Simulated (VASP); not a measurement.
Input of a VASP 6.6.1 run:

Contents of INCAR:

```
PREC = Accurate ; ENCUT = 520
EDIFF = 1E-6 ; ISMEAR = 0
SIGMA = 0.05 ; LREAL = F
LASPH = T ; NELM = 100
ALGO = Fast ; ISIF = 2
LWAVE = F ; LCHARG = T
GGA = PE ; LVHAR = T
KPAR = 8
```

The input KPOINTS:

```
regular mesh
0
Gamma
  7 5 2
```

The input POSCAR:

```
InGe2P
1.0
    4.0937264739      0.0000000000      0.0000000000
    0.0000000000      5.7894035000      0.0000000000
    0.0000000000      0.0000000000     16.3833677892
Ge In P
8 4 4
Direct
    0.0000000000      0.0000000000      0.0000000000
    0.5000000000      0.5000000000      0.1195615684
    0.0000000000      0.2500000000      0.1195615684
    0.5000000000      0.7500000000      0.0000000000
    0.0000000000      0.0000000000      0.2391231368
    0.5000000000      0.5000000000      0.3586847052
    0.0000000000      0.2500000000      0.3586847052
    0.5000000000      0.7500000000      0.2391231368
    0.0000000000      0.0000000000      0.4782462736
    0.5000000000      0.5000000000      0.6086847052
    0.0000000000      0.0000000000      0.7391231368
    0.5000000000      0.5000000000      0.8695615684
    0.0000000000      0.2500000000      0.6086847052
    0.5000000000      0.7500000000      0.4782462736
    0.0000000000      0.2500000000      0.8695615684
    0.5000000000      0.7500000000      0.7391231368
```

Potentials or basis: VASP PAW PBE potentials, release 64 (Ge_d, In_d, P).

The run is started by

```console
$ cat potpaw_PBE.64/Ge_d/POTCAR potpaw_PBE.64/In_d/POTCAR potpaw_PBE.64/P/POTCAR > POTCAR
$ mpirun -np 8 vasp_std > vasp.out
```

**Question.** Predict the largest force.

**Answer.** 1.674 eV/Å.

**Question.** Predict the pressure.

**Answer.** 2.8 GPa.

**Question.** Estimate the band gap on the k mesh.

**Answer.** 0.08 eV, direct.

Forces on the atoms (eV/Å):
```
Ge   0.000  0.192 -0.823
Ge   0.000 -0.330  0.082
Ge   0.000  0.569 -0.212
Ge   0.000  0.634 -0.242
Ge   0.000 -0.344 -0.093
Ge   0.000  0.027  0.373
Ge   0.000  1.392 -0.930
Ge   0.000  0.493  0.117
In   0.000 -0.434  1.298
In   0.000  0.355  0.060
In   0.000  0.354  0.026
In   0.000  0.248 -0.223
P    0.000 -0.527  0.167
P    0.000 -0.980 -0.084
P    0.000 -1.151  0.629
P    0.000 -0.498 -0.143
```

Caveat: spin-orbit coupling is left out, which moves the levels of the heavy elements.

Cost: the VASP run behind this (16 atoms in its input) took 8 min (wall time) on 8 MPI ranks of AMD EPYC 7R13 (Zen 3). The host was shared, so the time is rough.
